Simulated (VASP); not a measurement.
A periodic (110) film of ZnSe (zinc blende) under biaxial in-plane strain, normal axis and ions relaxed with PBEsol. Gaps from PBEsol in VASP (PAW), over mesh and path in the film cell's folded zone.

```json
[
 {"strain (%)": "-1", "gap (eV)": "1.234"},
 {"strain (%)": "+0", "gap (eV)": "1.224"},
 {"strain (%)": "+1", "gap (eV)": "1.131"}
]
```

### Question
Take the slope on the side of compression and predict the gap at -3 %.

### Answer
The slope is -0.010 eV per cent, which gives 1.224 + (-0.010)(-3) = 1.25 eV. The run gave 1.19 eV, -0.07 eV from the line, so the dependence isn't linear over this range; another valley or band may have taken over.

The compound is ZnSe in the zinc blende structure.
